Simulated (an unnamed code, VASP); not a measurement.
# In2O: VASP beside the unnamed code

Aim: how closely do two programs agree when they are given the same cell, functional and k mesh? The cell is generated by rule, not measured, and may not be a known phase. The cell is taken from a series of runs on this material, whose earlier steps may have relaxed, scaled, displaced or heated it; both programs get it as it stands.

Program: the unnamed code. Level of theory: plane waves, with VASP 6.6.1 beside it; PBEsol. Results are calculated unless marked as measured.

The structure was built from a prototype and need not be the compound's stable phase.

## (1) The structure

The structure is tetragonal, space group P4_222 (No. 93). The conventional cell has a = 7.105 Å, b = 7.105 Å, c = 5.024 Å, α = 90.00°, β = 90.00°, γ = 90.00°. Nearest to O lie 4 In at 2.10 to 2.26 Å. Nearest to In lie 2 O at 2.26 Å. Nearest to In lie 2 O at 2.10 Å. Farther neighbours and most contacts between anions are not listed.

## (2) VASP: single point, PBEsol, pair 1

With cell and atoms fixed, the geometry can't cause a difference; cores, projectors, grids and the points listed under the comparison can.

Lines of VASP's logs that name or quote its potential files are left out.

INCAR reads:

```
SYSTEM = In2O
PREC = Accurate
ENCUT = 600
EDIFF = 1E-06
NELM = 120
ISMEAR = 1
SIGMA = 0.2
LREAL = .FALSE.
ALGO = Normal
GGA = PS
NBANDS = 79
LORBIT = 11
LWAVE = .FALSE.
LCHARG = .FALSE.
ISIF = 2
LASPH = .TRUE.
GGA_COMPAT = .FALSE.
KPAR = 2
```

POSCAR reads:

```
In2O
1.0
   -5.0239327562      0.0000000000      0.0000000000
    0.0000000000     -5.0239327562     -5.0239327562
    0.0000000000     -5.0239327562      5.0239327562
O In
4 8
Direct
    0.0000000000      0.9860666925      0.9860666925
    0.0000000000      0.5139333075      0.5139333075
    0.5000000000      0.9860666925      0.5139333075
    0.5000000000      0.5139333075      0.9860666925
    0.7500000000      0.2500000000      0.4966898357
    0.7500000000      0.7500000000      0.0033101643
    0.2500000000      0.0033101643      0.2500000000
    0.2500000000      0.4966898357      0.7500000000
    0.2500000000      0.0033101643      0.7500000000
    0.2500000000      0.4966898357      0.2500000000
    0.7500000000      0.7500000000      0.4966898357
    0.7500000000      0.2500000000      0.0033101643
```

KPOINTS reads:

```
Automatic mesh
0
Gamma
8 6 6
0 0 0
```

The projector-augmented-wave data sets are O and In_d (PBE family, release 64).

Command:

```console
$ mpirun -np 2 vasp_std
```

Numbers of over 12 decimals in the logs are rounded to 6 here.

The program printed:

```text
[banner, memory and clock lines left out]
running    2 mpi-ranks, on    1 nodes
 distrk:  each k-point on    1 cores,    2 groups
 distr:  one band on    1 cores,    1 groups

 POSCAR found type information on POSCAR O In
 POSCAR found :  2 types and      12 ions
|                                                                             |
|               ----> ADVICE to this user running VASP <----                  |
|                                                                             |
|     You enforced a specific xc type in the INCAR file but a different       |
|     [... a line on the potential file left out ...]
|     I HOPE YOU KNOW WHAT YOU ARE DOING!                                     |
|                                                                             |

 LDA part: xc-table for (Slater+PW92), standard interpolation
 POSCAR, INCAR and KPOINTS ok, starting setup
 FFT: planning ... GRIDC
 FFT: planning ... GRID_SOFT
 FFT: planning ... GRID
 WAVECAR not read
 entering main loop
       N       E                     dE             d eps       ncg     rms          rms(c)
DAV:   1     0.174619974341E+04    0.17462E+04   -0.62360E+04  7985   0.242E+03
DAV:   2     0.321961335497E+03   -0.14242E+04   -0.13747E+04  7900   0.658E+02
DAV:   3    -0.886628889943E+01   -0.33083E+03   -0.31141E+03  8328   0.274E+02
DAV:   4    -0.564360514700E+02   -0.47570E+02   -0.45635E+02 10088   0.943E+01
DAV:   5    -0.579600906457E+02   -0.15240E+01   -0.15123E+01  9576   0.186E+01    0.204E+01
DAV:   6    -0.490267096000E+02    0.89334E+01   -0.44515E+01 11300   0.415E+01    0.254E+01
DAV:   7    -0.486342840213E+02    0.39243E+00   -0.83326E+00 10354   0.138E+01    0.558E+00
DAV:   8    -0.485555047577E+02    0.78779E-01   -0.18617E+00  9827   0.513E+00    0.258E+00
DAV:   9    -0.485120072808E+02    0.43497E-01   -0.18478E-01 10658   0.328E+00    0.166E+00
DAV:  10    -0.484954615369E+02    0.16546E-01   -0.74729E-02 10154   0.168E+00    0.866E-01
DAV:  11    -0.484965989759E+02   -0.11374E-02   -0.20321E-02 11082   0.553E-01    0.516E-01
DAV:  12    -0.484965759493E+02    0.23027E-04   -0.79948E-04 11176   0.166E-01    0.206E-01
DAV:  13    -0.484966231963E+02   -0.47247E-04   -0.36707E-04 11922   0.721E-02    0.887E-02
DAV:  14    -0.484965771621E+02    0.46034E-04   -0.13453E-04 10089   0.586E-02    0.438E-02
DAV:  15    -0.484965783805E+02   -0.12184E-05   -0.22709E-05  7366   0.202E-02    0.186E-02
DAV:  16    -0.484965770516E+02    0.13289E-05   -0.14088E-06  5230   0.977E-03    0.574E-03
DAV:  17    -0.484965769777E+02    0.73907E-07   -0.24664E-06  6871   0.571E-03
   1 F= -.48496577E+02 E0= -.48496294E+02  d E =-.850358E-03
```

Hardware: 2 MPI ranks of AMD EPYC 9R45 (Zen 5), shared host.

Parts of OUTCAR (step 2):

```text
ion  position               nearest neighbor table
   1  0.000  0.986  0.986-   6 2.10   9 2.10   7 2.26  12 2.26
   2  0.000  0.514  0.514-   8 2.10  11 2.10  10 2.26   5 2.26
   3  0.500  0.986  0.514-   9 2.10  11 2.10   5 2.26   7 2.26
   4  0.500  0.514  0.986-   6 2.10   8 2.10  10 2.26  12 2.26
   5  0.750  0.250  0.497-   3 2.26   2 2.26  12 3.51  10 3.53   7 3.53   7 3.53  10 3.53  11 3.55
                            11 3.55   8 3.55   8 3.55   9 3.55   9 3.55  12 3.60
   6  0.750  0.750  0.003-   1 2.10   4 2.10  11 3.51  12 3.55  12 3.55  10 3.55   7 3.55   7 3.55
                            10 3.55   8 3.58   8 3.58   9 3.58   9 3.58  11 3.60
   7  0.250  0.003  0.250-   3 2.26   1 2.26  10 3.51   5 3.53  12 3.53   5 3.53  12 3.53   9 3.55
                             9 3.55   6 3.55   6 3.55  11 3.55  11 3.55  10 3.60
   8  0.250  0.497  0.750-   2 2.10   4 2.10   9 3.51  10 3.55  10 3.55  12 3.55   5 3.55   5 3.55
                            12 3.55   6 3.58   6 3.58  11 3.58  11 3.58   9 3.60
   9  0.250  0.003  0.750-   1 2.10   3 2.10   8 3.51   7 3.55   7 3.55  12 3.55   5 3.55   5 3.55
                            12 3.55   6 3.58   6 3.58  11 3.58  11 3.58   8 3.60
  10  0.250  0.497  0.250-   4 2.26   2 2.26   7 3.51   5 3.53  12 3.53   5 3.53  12 3.53   8 3.55
                             8 3.55   6 3.55   6 3.55  11 3.55  11 3.55   7 3.60
  11  0.750  0.750  0.497-   2 2.10   3 2.10   6 3.51   5 3.55   5 3.55  10 3.55   7 3.55   7 3.55
                            10 3.55   8 3.58   8 3.58   9 3.58   9 3.58   6 3.60
  12  0.750  0.250  0.003-   4 2.26   1 2.26   5 3.51   7 3.53  10 3.53   7 3.53  10 3.53   6 3.55
                             6 3.55   8 3.55   8 3.55   9 3.55   9 3.55   5 3.60

  LATTYP: Found a simple tetragonal cell.
 ALAT       =     7.1049138403
 C/A-ratio  =     0.7071067812

 Subroutine GETGRP returns: Found  8 space group operations
 (whereof  2 operations were pure point group operations)

The static configuration has the point symmetry C_2 .
 The point group associated with its full space group is D_4 .

 Found     50 irreducible k-points:

   k-points           NKPTS =     50   k-points in BZ     NKDIM =     50   number of bands    NBANDS=     79

   dimension x,y,z NGX =    40 NGY =   60 NGZ =   60
   dimension x,y,z NGXF=    80 NGYF=  120 NGZF=  120

   ENCUT  =  600.0 eV  44.10 Ry    6.64 a.u.  10.03 14.19 14.19*2*pi/ulx,y,z

   NELECT =     128.0000    total number of electrons

 k-points in reciprocal lattice and weights: Automatic mesh
   0.00000000  0.00000000  0.00000000       0.003
   0.12500000  0.00000000  0.00000000       0.007
   0.25000000  0.00000000  0.00000000       0.007
   0.37500000  0.00000000  0.00000000       0.007
   0.50000000  0.00000000  0.00000000       0.003
   0.00000000  0.16666667  0.00000000       0.014
   0.12500000  0.16666667  0.00000000       0.028
   0.25000000  0.16666667  0.00000000       0.028
   0.37500000  0.16666667  0.00000000       0.028
[...]
0.37500000  0.50000000  0.50000000       0.007
   0.50000000  0.50000000  0.50000000       0.003

 average (electrostatic) potential at core
       1 -69.5465       2 -69.5465       3 -69.5465       4 -69.5465       5 -94.6070
       6 -94.8254       7 -94.6070       8 -94.8254       9 -94.8254      10 -94.6070
      11 -94.8254      12 -94.6070

 E-fermi :   6.3048

 k-point     1 :       0.0000    0.0000    0.0000
  band No.  band energies     occupation
    ...
     59       3.3465      2.00000
     60       4.3086      2.00000
     61       4.4302      2.00000
     62       5.7440      2.00053
     63       5.9357      2.02548
     64       6.9392     -0.00007
     65       7.2231     -0.00000
     66       7.5218     -0.00000
     67       7.5218     -0.00000
     68       7.9257     -0.00000
    ...

 k-point     2 :       0.1250    0.0000    0.0000
  band No.  band energies     occupation
    ...
     59       3.9609      2.00000
     60       4.4198      2.00000
     61       4.6236      2.00000
     62       5.7413      2.00050
     63       5.9315      2.02403
     64       6.6393     -0.03955
     65       6.7777     -0.00415
     66       7.4050     -0.00000
     67       7.4800     -0.00000
     68       7.5951     -0.00000
    ...

 k-point     3 :       0.2500    0.0000    0.0000
  band No.  band energies     occupation
    ...
     61       4.7843      2.00000
     62       5.7102      2.00022
     63       5.8951      2.01361
     64       6.2065      1.73090
     65       6.2822      1.18997
     66       7.1759     -0.00000
     67       7.3375     -0.00000
     68       7.3654     -0.00000
     69       7.6991     -0.00000
     70       8.1512     -0.00000
    ...

  Total        0.8209483      1.3961422      1.3961422      0.0000000      0.0000000      0.0000000
  in kB        5.1863870      8.8202070      8.8202070      0.0000000      0.0000000      0.0000000
  external PRESSURE =       7.6089337 kB  Pullay stress =       0.0000000 kB

  energy-cutoff  :      600.00
  volume of cell :      253.61
      direct lattice vectors                 reciprocal lattice vectors
    -5.023932756  0.000000000  0.000000000    -0.199047250  0.000000000  0.000000000
     0.000000000 -5.023932756 -5.023932756     0.000000000 -0.099523625 -0.099523625
     0.000000000 -5.023932756  5.023932756     0.000000000 -0.099523625  0.099523625

 POSITION                                       TOTAL-FORCE (eV/Angst)
 -----------------------------------------------------------------------------------
      0.00000     -9.90787      0.00000        -0.000000      0.025113     -0.000000
      0.00000     -5.16393      0.00000        -0.000000     -0.025113     -0.000000
     -2.51197     -7.53590     -2.37197         0.000000      0.000000      0.025113
     -2.51197     -7.53590      2.37197         0.000000      0.000000     -0.025113
     -3.76795     -3.75132      1.23935        -0.000000      0.095388     -0.095388
     -3.76795     -3.78458     -3.75132        -0.000000     -0.263200      0.263200
     -1.25598     -1.27261      1.23935        -0.000000     -0.095388     -0.095388
     -1.25598     -6.26329      1.27261        -0.000000      0.263200      0.263200
     -1.25598     -3.78458      3.75132        -0.000000     -0.263200     -0.263200
     -1.25598     -3.75132     -1.23935        -0.000000      0.095388      0.095388
     -3.76795     -6.26329     -1.27261        -0.000000      0.263200     -0.263200
     -3.76795     -1.27261     -1.23935        -0.000000     -0.095388      0.095388
 -----------------------------------------------------------------------------------
    total drift:                                0.000001     -0.000000      0.000000

  FREE ENERGIE OF THE ION-ELECTRON SYSTEM (eV)
  ---------------------------------------------------
  free  energy   TOTEN  =       -48.4965769777 eV

  energy  without entropy=      -48.4957266200  energy(sigma->0) =      -48.49629353

 total charge
# of ion       s       p       d       tot
------------------------------------------
    1        1.595   3.380   0.000   4.975
    2        1.595   3.380   0.000   4.975
    3        1.595   3.380   0.000   4.975
    4        1.595   3.380   0.000   4.975
    5        0.892   0.462   9.905  11.259
    6        0.829   0.550   9.939  11.318
    7        0.892   0.462   9.905  11.259
    8        0.829   0.550   9.939  11.318
    9        0.829   0.550   9.939  11.318
   10        0.892   0.462   9.905  11.259
   11        0.829   0.550   9.939  11.318
   12        0.892   0.462   9.905  11.259
--------------------------------------------------
tot         13.262  17.568  79.373 110.204

[... 3 further parts left out ...]
```

The run ends at a pressure of 0.76 GPa, with forces up to 0.37 eV/Å.

## (3) the unnamed code: single point, PBEsol, pair 1

The unnamed code runs on its default PAW (the set named soft_2) files.

The same cell, functional, mesh and smearing now go to the unnamed code, which takes its cutoff from its data sets.

input.yaml reads:

```yaml
crystal:
  lattice:
    - [-5.0239327562, 0.0, 0.0]
    - [0.0, -5.0239327562, -5.0239327562]
    - [0.0, -5.0239327562, 5.0239327562]
  atoms:
    - { symbol: O, position: [0.0, 0.9860666925, -0.0139333075] }
    - { symbol: O, position: [0.0, 0.5139333075, 0.5139333075] }
    - { symbol: O, position: [0.5, -0.0139333075, 0.5139333075] }
    - { symbol: O, position: [0.5, 0.5139333075, -0.0139333075] }
    - { symbol: In, position: [0.75, 0.25, 0.4966898357] }
    - { symbol: In, position: [0.75, 0.75, 0.0033101643] }
    - { symbol: In, position: [0.25, 0.0033101643, 0.25] }
    - { symbol: In, position: [0.25, 0.4966898357, 0.75] }
    - { symbol: In, position: [0.25, 0.0033101643, 0.75] }
    - { symbol: In, position: [0.25, 0.4966898357, 0.25] }
    - { symbol: In, position: [0.75, 0.75, 0.4966898357] }
    - { symbol: In, position: [0.75, 0.25, 0.0033101643] }
kpoints:
  mp_grid: { grid: [8, 6, 6] }
hamiltonian:
  xc: pbesol
scf:
  occupations: { method: methfessel_paxton, width: 0.2 }
output:
  forces: true
  stress: true
  eigenvalues: true
```

Command:

```console
$ dft run input.yaml --threads 8 --pin off --max-ram 14336MiB --backend cpu --events-out ev --progress --plain --runs-dir out
```

The program printed:

```text
Engine: dft, x86_64-unknown-linux-gnu
Pseudopotentials: kind: paw
Pseudopotential: O, paw, valence charge 6, recommended cutoff 420 eV (normal), O.paw
Pseudopotential: In, paw, valence charge 13, recommended cutoff 420 eV (normal), In.paw
Functional definition: PBEsol
  exchange = pbesol_x
  correlation = pbesol_c
Crystal: 12 atoms, lattice volume = 253.607 Å³
Basis set: ecut = 420 eV, 4981 PW (Γ), exchange–correlation on 72×96×96 points (8 copies of the dense FFT grid, shifted against one another)
Bands: 77, of which v1, the nominal top of the filled ones, is band 64 counted from 1 (63 counted from 0)
Symmetry: 8 space group operations
Space group: P4222 (ITA 93), of the structure as read, at distance tolerance 6.3e-5 Å
k-points: 50 of 288 (time reversal used)
Non-local potential: O, projectors of the file, l = 0: 2, l = 1: 2, l = 2: 1
Non-local potential: In, projectors of the file, l = 0: 2, l = 1: 2, l = 2: 2, l = 3: 2
PAW form: soft (Blöchl's): semilocal exchange-correlation on the pseudo side does not see the compensation charge
PAW frozen core: O, regenerated for the run's functional, and the local potential with it (the file was generated under x = pbe(κ = 0.804, μ = 0.219515), c = pbe(β = 0.066725))
PAW frozen core: In, regenerated for the run's functional, and the local potential with it (the file was generated under x = pbe(κ = 0.804, μ = 0.219515), c = pbe(β = 0.066725))
PAW one-centre angular grid: O, 110 points (default); XC on 64 Gauss nodes
PAW one-centre angular grid: In, 590 points (default); XC on 64 Gauss nodes
Initial density: superposition of atomic densities (neutral atoms: chi_scale 0, normalization atom), corrected by the library's trained network
Initial wavefunctions: pseudopotential atomic-orbital guess
Functional: x = pbesol(κ = 0.804, μ = 0.123457), c = pbesol(β = 0.046)
SCF iter   1: F=—  HF=-46440.284086 eV  |F-HF|=—  |Δ(HF+E_count)|=         —  Δρ=1.21e-2  dr2=3.26e-1  ethr=1.77e-3  ⟨swp⟩=6.9  Hψ=14250  notcnv=0
preconditioner: auto → Kerker (q_TF=auto, 2.434 Å⁻¹)  [metal: Δε(μ)=0.004 eV  Ē_g=14.081 eV  σ=0.200 eV  W_gap=0.02  n_scr=62 (ndim 8)  ℏωp=26.4 eV  f_vac=0.000  D(μ)=6.12/eV (n_scr^D=38)]
SCF iter   2: F=—  HF=-46440.221919 eV  |F-HF|=—  |Δ(HF+E_count)|=   6.22e-2  S|Δr|=    0.00e0  Δρ=4.89e-3  dr2=6.48e-2  ethr=2.54e-4  ⟨swp⟩=1.0  Hψ=4451  notcnv=0
SCF iter   3: F=—  HF=-46440.212674 eV  |F-HF|=—  |Δ(HF+E_count)|=   9.24e-3  S|Δr|=    0.00e0  Δρ=1.24e-3  dr2=5.15e-3  ethr=5.06e-5  ⟨swp⟩=2.8  Hψ=6701  notcnv=0
SCF iter   4: F=—  HF=-46440.212151 eV  |F-HF|=—  |Δ(HF+E_count)|=   5.24e-4  S|Δr|=    0.00e0  Δρ=4.28e-4  dr2=4.50e-4  ethr=4.02e-6  ⟨swp⟩=2.0  Hψ=4464  notcnv=0
SCF iter   5: F=—  HF=-46440.212073 eV  |F-HF|=—  |Δ(HF+E_count)|=   7.71e-5  S|Δr|=    0.00e0  Δρ=6.54e-5  dr2=1.16e-5  ethr=3.51e-7  ⟨swp⟩=2.0  Hψ=6867  notcnv=0
SCF iter   6: F=—  HF=-46440.212263 eV  |F-HF|=—  |Δ(HF+E_count)|=   1.89e-4  S|Δr|=    0.00e0  Δρ=2.87e-5  dr2=2.03e-6  ethr=9.07e-9  ⟨swp⟩=2.0  Hψ=6573  notcnv=0
SCF iter   7: F=—  HF=-46440.212263 eV  |F-HF|=—  |Δ(HF+E_count)|=   1.46e-7  S|Δr|=    0.00e0  Δρ=9.82e-6  dr2=2.97e-7  ethr=1.58e-9  ⟨swp⟩=2.0  Hψ=6869  notcnv=0
SCF iter   8: F=-46440.212263 eV  HF=-46440.212263 eV  |F-HF|=9.51e-9  |Δ(HF+E_count)|=   2.64e-8  S|Δr|=    0.00e0  Δρ=2.46e-6  dr2=1.97e-8  ethr=7.81e-11  ⟨swp⟩=10.4  Hψ=16145  notcnv=0
SCF 1 converged in 8 iterations: F = -46440.212263 eV  dr2 = 1.97e-8
  greatest PAW one-centre occupation: 0.987 electrons in one spin orbital (limit 2), on the In atom at site 4 (counted from 0), in its partial waves of l = 2
SCF converged after 8 iterations
Stability not checked: this state was not tested for a lower state beside it, because cold or Methfessel-Paxton smearing, or corrected tetrahedra, fill the levels in a way that the test cannot read (fill_not_monotonic; see scf.lower_state_search)
Free energy (F): -46440.212263 eV
Harris-Foulkes:  -46440.212263 eV  (|F-HF|=9.51e-9)
Internal energy: -46440.211332 eV  (E = F + TS)
E sigma→0 (E₀):  -46440.212030 eV
Entropy (-TS):   -0.000931 eV (-0.078 meV/atom)
Fermi energy:    8.931018 eV
--- Per-component energies (eV) ---
  E_band       = -328.521366
  E_kinetic    = 2637.203079
  E_local      = -10826.391368  (includes V_loc(G=0)·N_el)
  E_nonlocal   = 3148.331712
  E_hartree    = 4222.034510
  E_xc         = -1991.668007
  E_vxc        = -1163.127005  (∫ρ·V_xc dr)
  E_paw        = -33284.631320  (= ΣΔE_a)
  E_vpaw       = -2568.624780  (= ΣTr[D̂ρ^β])
  E_aug_tail   = 0.009721  (compensation charges beyond the density's cutoff)
  E_ewald      = -10347.128031
  E_core_change = 2.028372  (= ΣΔE_core)
  E_smearing   = -0.000931  (= −TS)
  E_closure    = -0.000000  (closes the sum)
  Σ components = -46440.212263   (vs F -46440.212263, Δ=0.00e0)
--- Forces (eV/Å), atoms counted from 1 ---
  atom   1  O      0.00000000     0.04021083    -0.00000000
  atom   2  O      0.00000000    -0.04021083    -0.00000000
  atom   3  O      0.00000000     0.00000000     0.04021083
  atom   4  O      0.00000000     0.00000000    -0.04021083
  atom   5  In     0.00000000     0.09326963    -0.09326963
  atom   6  In     0.00000000    -0.25963557     0.25963557
  atom   7  In     0.00000000    -0.09326963    -0.09326963
  atom   8  In     0.00000000     0.25963557     0.25963557
  atom   9  In     0.00000000    -0.25963557    -0.25963557
  atom  10  In     0.00000000     0.09326963     0.09326963
  atom  11  In     0.00000000     0.25963557    -0.25963557
  atom  12  In     0.00000000    -0.09326963     0.09326963
  max |Σ_I F_I| component: 1.11e-16 eV/Å
--- Stress (GPa, compression-positive) ---
        0.388980      -0.000000       0.000000
       -0.000000       0.756214       0.000000
       -0.000000       0.000000       0.756214
  P = ⅓ Tr σ = 0.6338 GPa (6.338 kbar)
--- Band table (eV; the first three rows and the last of 50) ---
  k-point 0: bands = [... 60 lower, 7.0593, 8.3656, 8.5589, 9.5656, 9.8522, 10.1451, 10.1451, 10.5514, ... 9 higher]
  k-point 1: bands = [... 60 lower, 7.1869, 8.3544, 8.5442, 9.5890, 9.8476, 9.8856, 10.2111, 10.5033, ... 9 higher]
  k-point 2: bands = [... 60 lower, 7.5534, 8.3554, 8.5994, 9.3119, 9.5737, 9.9784, 10.0130, 10.2841, ... 9 higher]
  k-point 49: bands = [... 60 lower, 8.1403, 8.4637, 8.4922, 8.4922, 9.8484, 9.8484, 9.9597, 10.0365, ... 9 higher]
```

Elapsed: 6.8 s, on 8 threads of Intel Xeon Platinum 8488C (Sapphire Rapids), shared host; peak memory 1.5 GiB.

In the SCF lines HF is the Harris–Foulkes energy and dr2 the Hartree energy of the density residual, in eV; the loop may stop once dr2 is under the threshold and the program's other checks hold. Hψ counts applications of the Hamiltonian.

The run ends at a pressure of 0.63 GPa, with forces up to 0.37 eV/Å.

## (4) Side by side

Known differences besides the potentials themselves: the cutoff is 420 eV in the unnamed code and 600 eV in VASP; the unnamed code makes its cores anew for this functional, VASP keeps those of its PBE data sets. Total energies have different zeros and are not compared.

Both answers:

```csv
quantity,unnamed code,VASP,difference
pressure (GPa),0.63,0.76,-0.13
```

Forces on 10 of the 12 atoms, those with the largest forces and the largest differences (eV/Å; atoms numbered as in POSCAR):

```csv
atom,"unnamed code x, y, z","VASP x, y, z"
O2,"0.000, -0.040, 0.000","0.000, -0.025, 0.000"
O3,"0.000, 0.000, 0.040","0.000, 0.000, 0.025"
O4,"0.000, 0.000, -0.040","0.000, 0.000, -0.025"
In6,"0.000, -0.260, 0.260","0.000, -0.263, 0.263"
In7,"0.000, -0.093, -0.093","0.000, -0.095, -0.095"
In8,"0.000, 0.260, 0.260","0.000, 0.263, 0.263"
In9,"0.000, -0.260, -0.260","0.000, -0.263, -0.263"
In10,"0.000, 0.093, 0.093","0.000, 0.095, 0.095"
In11,"0.000, 0.260, -0.260","0.000, 0.263, -0.263"
In12,"0.000, -0.093, 0.093","0.000, -0.095, 0.095"
```

The forces differ by 5.4 meV/Å r.m.s., which is 4.1 % of the r.m.s. force of 0.132 eV/Å (both taken over all components).

[end of part 1 of 2]

[Lines on the potential files, build, host, timing and source positions are cut from VASP's logs without a mark.]

[Logs are printed without paths, hosts, clocks, repeated set-up lines and the standing remarks that a program may print on its own settings, such as how far it seeks lower states.]

[Hosts, paths, dates, database ids (printed as entryN), source tags and the programs' standing remarks are cut or masked in the printed files.]

[VASP runs that did not converge can be left out without a line of their own.]
